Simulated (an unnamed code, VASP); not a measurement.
## Ti2CF2 in two plane-wave programs

Aim: how closely do two programs agree when they are given the same cell, functional and k mesh? The cell is taken from a series of runs on this material, whose earlier steps may have relaxed, scaled, displaced or heated it; both programs get it as it stands.

Method: plane waves, with VASP 6.6.1 beside it; PBEsol, in the unnamed code.

## Step 1: Starting point

The cell holds 5 atoms: 1 C, 2 Ti and 2 F. Cell: a = 3.040 Å, b = 3.040 Å, c = 20.000 Å, α = 90.0°, β = 90.0°, γ = 120.0°. Vacuum lies along c.

## Step 2: unnamed code: single point, PBEsol

The unnamed code runs on its default PAW (the set named soft_2) files.

A single point takes one fixed geometry, so differences don't come from the geometry; what else differs is listed under the comparison.

File input.yaml:

```yaml
crystal:
  lattice:
    - [3.04, 0.0, 0.0]
    - [-1.52, 2.63272, 0.0]
    - [0.0, 0.0, 20.0]
  atoms:
    - { symbol: C, position: [0.0, 0.0, 0.5] }
    - { symbol: Ti, position: [0.333333, 0.666667, 0.56] }
    - { symbol: Ti, position: [0.666667, 0.333333, 0.44] }
    - { symbol: F, position: [0.666667, 0.333333, 0.6175] }
    - { symbol: F, position: [0.333333, 0.666667, 0.3825] }
  periodic: [true, true, false]
kpoints:
  mp_grid: { grid: [6, 6, 1] }
hamiltonian:
  xc: pbesol
scf:
  occupations: { method: gaussian, width: 0.1 }
output:
  forces: true
  stress: true
  eigenvalues: true
```

Command:

```
> dft run input.yaml --threads 8 --pin off --max-ram 14336MiB --backend cpu --events-out ev --progress --plain --runs-dir out
```

Numbers of over 12 decimals in the logs are rounded to 6 here.

The log of the run:

```text
Warning: crystal.periodic: the lattice vector that does not repeat stood 0.000° off the slab's normal, 20.000 Å along it as the deck builds it. The run solves the slab on a vector along the normal, 33.200 Å long, with every atom where it was (on the deck's vector they left 15.30 Å outside them, and the widest stretch free of ions among them is 1.20 Å). A fractional position that the run reports is one of the run's ce [...]
Warning: the atoms were moved onto the symmetric positions of the space group found under crystal.symmetry.tolerance 1.0e-5 (fractional; no operation is sought that the atoms, as they stand in a round, miss by more than twice it, and no atom is moved by as much as it), and the run uses the moved positions. Before a round's move an operation carried an atom to 3.04e-6 Å from where it should land, the largest such dist [...]
crystal.periodic: the lattice vector that does not repeat stood 0.000° off the slab's normal, 20.000 Å along it as the deck builds it. The run solves the slab on a vector along the normal, 33.200 Å long, with every atom where it was (on the deck's vector they left 15.30 Å outside them, and the widest stretch free of ions among them is 1.20 Å). A fractional position that the run reports is one of the run's cell, which [...]
Engine: dft, aarch64-unknown-linux-gnu
Pseudopotentials: kind: paw
Pseudopotential: C, paw, valence charge 4, recommended cutoff 420 eV (normal), C.paw
Pseudopotential: Ti, paw, valence charge 12, recommended cutoff 420 eV (normal), Ti.paw
Pseudopotential: F, paw, valence charge 7, recommended cutoff 420 eV (normal), F.paw
Functional definition: PBEsol
  exchange = pbesol_x
  correlation = pbesol_c
Crystal: 5 atoms, lattice volume = 265.715 Å³
Basis set: ecut = 420 eV, 5151 PW (Γ), exchange–correlation on 48×48×450 points (8 copies of the dense FFT grid, shifted against one another)
Bands: 26, of which v1, the nominal top of the filled ones, is band 21 counted from 1 (20 counted from 0)
Symmetry: 12 space group operations
Space group: P-3m1 (ITA 164), of the structure as read, at distance tolerance 6.4e-5 Å
k-points: 7 of 36
Non-local potential: C, projectors of the file, l = 0: 2, l = 1: 2, l = 2: 1
Non-local potential: Ti, projectors of the file, l = 0: 3, l = 1: 2, l = 2: 3, l = 3: 1
Non-local potential: F, projectors of the file, l = 0: 2, l = 1: 2, l = 2: 1
PAW form: soft (Blöchl's): semilocal exchange-correlation on the pseudo side does not see the compensation charge
PAW frozen core: C, regenerated for the run's functional, and the local potential with it (the file was generated under x = pbe(κ = 0.804, μ = 0.219515), c = pbe(β = 0.066725))
PAW frozen core: Ti, regenerated for the run's functional, and the local potential with it (the file was generated under x = pbe(κ = 0.804, μ = 0.219515), c = pbe(β = 0.066725))
PAW frozen core: F, regenerated for the run's functional, and the local potential with it (the file was generated under x = pbe(κ = 0.804, μ = 0.219515), c = pbe(β = 0.066725))
PAW one-centre angular grid: C, 110 points (default); XC on 64 Gauss nodes
PAW one-centre angular grid: Ti, 590 points (default); XC on 64 Gauss nodes
PAW one-centre angular grid: F, 110 points (default); XC on 64 Gauss nodes
Initial density: superposition of atomic densities (neutral atoms: chi_scale 0, normalization atom), corrected by the library's trained network
Initial wavefunctions: pseudopotential atomic-orbital guess
Functional: x = pbesol(κ = 0.804, μ = 0.123457), c = pbesol(β = 0.046)
SCF iter   1: F=—  HF=-6800.914605 eV  |F-HF|=—  |Δ(HF+E_count)|=         —  Δρ=6.41e-3  dr2=9.24e-2  ethr=1.77e-3  ⟨swp⟩=9.4  Hψ=1108  notcnv=0
preconditioner: auto → LDOS  [insulator: Δε(μ)=0.131 eV  Ē_g=7.613 eV  σ=0.100 eV  W_gap=0.54  n_scr=20 (ndim 8)  ℏωp=10.7 eV  f_vac=0.779  D(μ)=3.05/eV (n_scr^D=14)  ε∞_Penn≈3.0  β→1.0]
SCF iter   2: F=—  HF=-6800.896926 eV  |F-HF|=—  |Δ(HF+E_count)|=   1.77e-2  Δρ=3.39e-3  dr2=1.82e-2  ethr=2.20e-4  ⟨swp⟩=3.0  Hψ=456  notcnv=0  defer=4
SCF iter   3: F=—  HF=-6800.892811 eV  |F-HF|=—  |Δ(HF+E_count)|=   4.12e-3  Δρ=1.01e-3  dr2=2.01e-3  ethr=4.33e-5  ⟨swp⟩=2.4  Hψ=329  notcnv=0  defer=4
SCF iter   4: F=—  HF=-6800.892440 eV  |F-HF|=—  |Δ(HF+E_count)|=   3.71e-4  Δρ=1.69e-4  dr2=1.87e-4  ethr=4.78e-6  ⟨swp⟩=3.7  Hψ=415  notcnv=0  defer=4
SCF iter   5: F=—  HF=-6800.892452 eV  |F-HF|=—  |Δ(HF+E_count)|=   1.27e-5  Δρ=5.65e-5  dr2=7.67e-6  ethr=4.46e-7  ⟨swp⟩=2.9  Hψ=341  notcnv=0  defer=4
SCF iter   6: F=—  HF=-6800.892462 eV  |F-HF|=—  |Δ(HF+E_count)|=   9.18e-6  Δρ=1.72e-5  dr2=1.00e-6  ethr=1.83e-8  ⟨swp⟩=3.6  Hψ=433  notcnv=0  defer=4
SCF iter   7: F=-6800.892464 eV  HF=-6800.892464 eV  |F-HF|=2.03e-7  |Δ(HF+E_count)|=   2.03e-6  Δρ=3.48e-6  dr2=2.76e-8  ethr=2.38e-10  ⟨swp⟩=12.1  Hψ=1285  notcnv=0
SCF 1 converged in 7 iterations: F = -6800.892464 eV  dr2 = 2.76e-8
  greatest PAW one-centre occupation: 0.999 electrons in one spin orbital (limit 2), on the Ti atom at site 2 (counted from 0), in its partial waves of l = 0
SCF converged after 7 iterations
Free energy (F): -6800.892464 eV
Harris-Foulkes:  -6800.892464 eV  (|F-HF|=2.03e-7)
Internal energy: -6800.876631 eV  (E = F + TS)
E sigma→0 (E₀):  -6800.884548 eV
Entropy (-TS):   -0.015833 eV (-3.167 meV/atom)
Fermi energy:    -3.959370 eV
--- Per-component energies (eV) ---
  E_band       = -1039.356370
  E_kinetic    = 1048.843104
  E_local      = -129544.588524  (includes V_loc(G=0)·N_el)
  E_nonlocal   = 190.950969
  E_hartree    = 64125.574778
  E_xc         = -400.683787
  E_vxc        = -508.312315  (∫ρ·V_xc dr)
  E_paw        = -2526.407231  (= ΣΔE_a)
  E_vpaw       = -477.385920  (= ΣTr[D̂ρ^β])
  E_aug_tail   = 0.004182  (compensation charges beyond the density's cutoff)
  E_ewald      = 60305.045124
  E_core_change = 0.384754  (= ΣΔE_core)
  E_smearing   = -0.015833  (= −TS)
  E_closure    = 0.000000  (closes the sum)
  Σ components = -6800.892464   (vs F -6800.892464, Δ=0.00e0)
--- Forces (eV/Å), atoms counted from 1 ---
  atom   1  C     -0.00000000    -0.00000000     0.00000000
  atom   2  Ti    -0.00000000     0.00000000    -2.31539409
  atom   3  Ti     0.00000000    -0.00000000     2.31539409
  atom   4  F      0.00000000    -0.00000000     0.82823054
  atom   5  F     -0.00000000     0.00000000    -0.82823054
  max |Σ_I F_I| component: 4.44e-16 eV/Å
--- 2D stress c σ (N/m, compression-positive) ---
       -2.163133       0.000000       0.000000
        0.000000      -2.163133       0.000000
        0.000000       0.000000       0.000000
  P = ½ c Tr σ = -2.1631 N/m
--- Band table (eV; the first three rows and the last of 7) ---
  k-point 0: bands = [... 17 lower, -7.6897, -6.1713, -6.1713, -3.9172, -3.9172, -3.8383, -2.5360, -2.5360, ... 1 higher]
  k-point 1: bands = [... 17 lower, -7.5526, -7.1293, -6.3989, -4.4289, -3.4501, -3.3558, -2.6623, -2.3581, ... 1 higher]
  k-point 2: bands = [... 17 lower, -8.2836, -7.4662, -6.6045, -5.2457, -2.7228, -2.5491, -2.3611, -2.0048, ... 1 higher]
  k-point 6: bands = [... 17 lower, -8.3015, -8.3015, -7.4742, -3.5367, -2.7980, -2.7980, -2.1237, -2.0606, ... 1 higher]
```

It took 0.69 s on 8 threads of Arm Neoverse V2, shared host; peak memory 0.63 GiB.

The column dr2 measures how far the density is from self-consistency, as an energy; F and HF (Harris–Foulkes) agree once it is small.

## Step 3: VASP: single point, PBEsol

The same cell, functional, mesh and smearing now go to VASP, with its own data sets.

Lines of VASP's logs that name or quote its potential files are left out.

File INCAR:

```
SYSTEM = Ti2CF2
PREC = Accurate
ENCUT = 520
EDIFF = 1E-06
NELM = 120
ISMEAR = 0
SIGMA = 0.1
LREAL = .FALSE.
ALGO = Normal
GGA = PS
NBANDS = 27
LASPH = .TRUE.
LORBIT = 11
LWAVE = .FALSE.
LCHARG = .FALSE.
ISIF = 2
LDIPOL = .TRUE.
IDIPOL = 3
DIPOL = 0.5 0.5 0.5
LVHAR = .TRUE.
GGA_COMPAT = .FALSE.
NELMDL = -8
KPAR = 2
```

File POSCAR:

```
Ti2CF2
1.0
    3.0400000000      0.0000000000      0.0000000000
   -1.5200000000      2.6327200000      0.0000000000
    0.0000000000      0.0000000000     20.0000000000
C Ti F
1 2 2
Direct
    0.0000000000      0.0000000000      0.5000000000
    0.3333333333      0.6666666667      0.5600000000
    0.6666666667      0.3333333333      0.4400000000
    0.6666666667      0.3333333333      0.6175000000
    0.3333333333      0.6666666667      0.3825000000
```

File KPOINTS:

```
Automatic mesh
0
Gamma
6 6 1
0 0 0
```

The projector-augmented-wave data sets are C, Ti_sv and F (PBE family, release 64).

Command:

```
> mpirun -np 2 vasp_std
```

The log of the run:

```text
[banner, memory and clock lines left out]
running    2 mpi-ranks, on    1 nodes
 distrk:  each k-point on    1 cores,    2 groups
 distr:  one band on    1 cores,    1 groups

 POSCAR found type information on POSCAR C TiF
 POSCAR found :  3 types and       5 ions
|                                                                             |
|               ----> ADVICE to this user running VASP <----                  |
|                                                                             |
|     You enforced a specific xc type in the INCAR file but a different       |
|     [... a line on the potential file left out ...]
|     I HOPE YOU KNOW WHAT YOU ARE DOING!                                     |
|                                                                             |

 LDA part: xc-table for (Slater+PW92), standard interpolation
 POSCAR, INCAR and KPOINTS ok, starting setup
 FFT: planning ... GRIDC
 FFT: planning ... GRID_SOFT
 FFT: planning ... GRID
 WAVECAR not read
 entering main loop
       N       E                     dE             d eps       ncg     rms          rms(c)
DAV:   1     0.529637133351E+03    0.52964E+03   -0.22408E+04   418   0.150E+03
DAV:   2     0.266702560342E+02   -0.50297E+03   -0.49169E+03   444   0.455E+02
DAV:   3    -0.448534427711E+02   -0.71524E+02   -0.71055E+02   547   0.167E+02
DAV:   4    -0.512051035968E+02   -0.63517E+01   -0.63416E+01   601   0.450E+01
DAV:   5    -0.516784281627E+02   -0.47332E+00   -0.47327E+00   553   0.908E+00
DAV:   6    -0.516911863742E+02   -0.12758E-01   -0.12758E-01   580   0.186E+00
DAV:   7    -0.516919206103E+02   -0.73424E-03   -0.73424E-03   537   0.286E-01
DAV:   8    -0.516919277327E+02   -0.71224E-05   -0.71224E-05   596   0.398E-02    0.241E+01
DAV:   9    -0.417506038751E+02    0.99413E+01   -0.80235E+01   486   0.694E+01    0.731E+00
DAV:  10    -0.414256583291E+02    0.32495E+00   -0.59646E+00   464   0.197E+01    0.459E+00
DAV:  11    -0.413380823642E+02    0.87576E-01   -0.71650E-01   528   0.546E+00    0.100E+00
DAV:  12    -0.413313941556E+02    0.66882E-02   -0.87572E-02   485   0.268E+00    0.523E-01
DAV:  13    -0.413233170588E+02    0.80771E-02   -0.18542E-02   470   0.970E-01    0.146E-01
DAV:  14    -0.413227462940E+02    0.57076E-03   -0.20166E-03   513   0.332E-01    0.981E-02
[...]
DAV:  19    -0.413240022248E+02   -0.14512E-03   -0.33663E-05   394   0.304E-02    0.677E-03
DAV:  20    -0.413241299701E+02   -0.12775E-03   -0.25623E-05   396   0.281E-02    0.656E-03
DAV:  21    -0.413241852501E+02   -0.55280E-04   -0.90137E-06   410   0.181E-02    0.154E-03
DAV:  22    -0.413242163279E+02   -0.31078E-04   -0.16087E-06   359   0.650E-03    0.120E-03
DAV:  23    -0.413242453427E+02   -0.29015E-04   -0.15198E-06   354   0.495E-03    0.108E-03
DAV:  24    -0.413242526133E+02   -0.72706E-05   -0.13253E-07   248   0.291E-03    0.736E-04
DAV:  25    -0.413242551319E+02   -0.25186E-05   -0.11133E-07   229   0.239E-03    0.157E-04
DAV:  26    -0.413242555315E+02   -0.39964E-06   -0.35227E-08   207   0.106E-03
   1 F= -.41324256E+02 E0= -.41316309E+02  d E =-.158933E-01
```

From OUTCAR (step 3):

```text
ion  position               nearest neighbor table
   1  0.000  0.000  0.500-   2 2.13   3 2.13   3 2.13   2 2.13   3 2.13   2 2.13
   2  0.333  0.667  0.560-   4 2.10   4 2.10   4 2.10   1 2.13   1 2.13   1 2.13
   3  0.667  0.333  0.440-   5 2.10   5 2.10   5 2.10   1 2.13   1 2.13   1 2.13
   4  0.667  0.333  0.617-   2 2.10   2 2.10   2 2.10
   5  0.333  0.667  0.383-   3 2.10   3 2.10   3 2.10

  LATTYP: Found a hexagonal cell.
 ALAT       =     3.0400000000
 C/A-ratio  =     6.5789473684

 Subroutine GETGRP returns: Found 12 space group operations
 (whereof 12 operations were pure point group operations)

The static configuration has the point symmetry D_3d.

 Found      7 irreducible k-points:

   k-points           NKPTS =      7   k-points in BZ     NKDIM =      7   number of bands    NBANDS=     27

   dimension x,y,z NGX =    24 NGY =   24 NGZ =  150
   dimension x,y,z NGXF=    48 NGYF=   48 NGZF=  300

   ENCUT  =  520.0 eV  38.22 Ry    6.18 a.u.   5.65  5.65 37.19*2*pi/ulx,y,z

   NELECT =      42.0000    total number of electrons

 k-points in reciprocal lattice and weights: Automatic mesh
   0.00000000  0.00000000  0.00000000       0.028
   0.16666667  0.00000000  0.00000000       0.167
   0.33333333 -0.00000000  0.00000000       0.167
   0.50000000 -0.00000000  0.00000000       0.083
   0.16666667  0.16666667  0.00000000       0.167
   0.33333333  0.16666667  0.00000000       0.333
   0.33333333  0.33333333  0.00000000       0.056

 dipolmoment           0.000000      0.000000      0.000000 electrons x Angstroem

 average (electrostatic) potential at core
       1 -54.3771       2 -81.3473       3 -81.3473       4 -81.9084       5 -81.9084

 E-fermi :   0.0306

 k-point     1 :       0.0000    0.0000    0.0000
  band No.  band energies     occupation
    ...
     18      -3.6904      2.00000
     19      -2.1749      2.00000
     20      -2.1749      2.00000
     21       0.0709      0.56821
     22       0.0709      0.56814
     23       0.1520      0.08588
     24       1.4496      0.00000
     25       1.4496      0.00000
     26       1.6707      0.00000
     27       1.6707      0.00000

 k-point     2 :       0.1667    0.0000    0.0000
  band No.  band energies     occupation
    ...
     17      -6.9381      2.00000
     18      -3.5525      2.00000
     19      -3.1342      2.00000
     20      -2.4035      2.00000
     21      -0.4379      2.00000
     22       0.5375      0.00000
     23       0.6325      0.00000
     24       1.3264      0.00000
     25       1.6261      0.00000
     26       1.6774      0.00000
    ...

 k-point     3 :       0.3333   -0.0000    0.0000
  band No.  band energies     occupation
    ...
     17      -7.2605      2.00000
     18      -4.2870      2.00000
     19      -3.4677      2.00000
     20      -2.6094      2.00000
     21      -1.2521      2.00000
     22       1.2653      0.00000
     23       1.4358      0.00000
     24       1.6255      0.00000
     25       1.9786      0.00000
     26       2.0782      0.00000
    ...

  Total       -0.9526326     -0.9526346     -1.6086982     -0.0000000      0.0000000      0.0000000
  in kB       -9.5351549     -9.5351750    -16.1018917     -0.0000000      0.0000000      0.0000000
  external PRESSURE =     -11.7240739 kB  Pullay stress =       0.0000000 kB

  energy-cutoff  :      520.00
  volume of cell :      160.07
      direct lattice vectors                 reciprocal lattice vectors
     3.040000000  0.000000000  0.000000000     0.328947368  0.189917652  0.000000000
    -1.520000000  2.632720000  0.000000000     0.000000000  0.379835303  0.000000000
     0.000000000  0.000000000 20.000000000     0.000000000  0.000000000  0.050000000

 POSITION                                       TOTAL-FORCE (eV/Angst)
 -----------------------------------------------------------------------------------
      0.00000      0.00000     10.00000        -0.000000     -0.000000      0.000000
     -0.00000      1.75515     11.20000        -0.000000     -0.000000     -2.319587
      1.52000      0.87757      8.80000        -0.000000      0.000000      2.319587
      1.52000      0.87757     12.35000         0.000000     -0.000000      0.865879
     -0.00000      1.75515      7.65000         0.000000      0.000000     -0.865879
 -----------------------------------------------------------------------------------
    total drift:                                0.000000     -0.000000      0.000000

  FREE ENERGIE OF THE ION-ELECTRON SYSTEM (eV)
  ---------------------------------------------------
  free  energy   TOTEN  =       -41.3242555315 eV

  energy  without entropy=      -41.3083622731  energy(sigma->0) =      -41.31630890

 vacuum level on the upper side and lower side of the slab         4.043         4.043

 total charge
# of ion       s       p       d       tot
------------------------------------------
    1        0.879   1.545   0.000   2.424
    2        2.177   6.191   1.974  10.343
    3        2.177   6.191   1.974  10.343
    4        1.735   4.360   0.000   6.095
    5        1.735   4.360   0.000   6.095
--------------------------------------------------
tot          8.703  22.648   3.948  35.299

[... 3 further parts left out ...]
```

This run has no spin polarisation, so a moment on Ti, if there is one, isn't seen.

## Step 4: Comparison

Known differences besides the potentials themselves: the unnamed code cuts the interaction across the vacuum, VASP repeats the sheet with a dipole correction (LDIPOL); the cutoff is 420 eV in the unnamed code and 520 eV in VASP; the unnamed code makes its cores anew for this functional, VASP keeps those of its PBE data sets. Total energies have different zeros and are not compared.

Forces (eV/Å; atoms numbered as in POSCAR):

| atom | unnamed code x, y, z | VASP x, y, z |
| --- | --- | --- |
| C1 | 0.000, 0.000, 0.000 | 0.000, 0.000, 0.000 |
| Ti2 | 0.000, 0.000, -2.315 | 0.000, 0.000, -2.320 |
| Ti3 | 0.000, 0.000, 2.315 | 0.000, 0.000, 2.320 |
| F4 | 0.000, 0.000, 0.828 | 0.000, 0.000, 0.866 |
| F5 | 0.000, 0.000, -0.828 | 0.000, 0.000, -0.866 |

The forces differ by 14 meV/Å r.m.s., which is 1.5 % of the r.m.s. force of 0.904 eV/Å (both taken over all components). Where the cell holds vacuum, a pressure given here is an average over it and none of the material.

## Step 5: What came out

```json
{"r.m.s. force difference (single point, PBEsol)": "1.5 % of the r.m.s. force"}
```

In words: The r.m.s. force difference is 1.5 % of the r.m.s. force (single point, PBEsol), within the 3 % picked in this series as the mark of a large difference. Such differences can come from data sets, numerical settings and the points named under the comparisons, not from the functional's error against experiment.

[Lines on the potential files, build, host, timing and source positions are cut from VASP's logs without a mark.]

[Logs are printed without paths, hosts, clocks, repeated set-up lines and the standing remarks that a program may print on its own settings, such as how far it seeks lower states.]

[Hosts, paths, dates, database ids (printed as entryN), source tags and the programs' standing remarks are cut or masked in the printed files.]

[VASP runs that did not converge can be left out without a line of their own.]
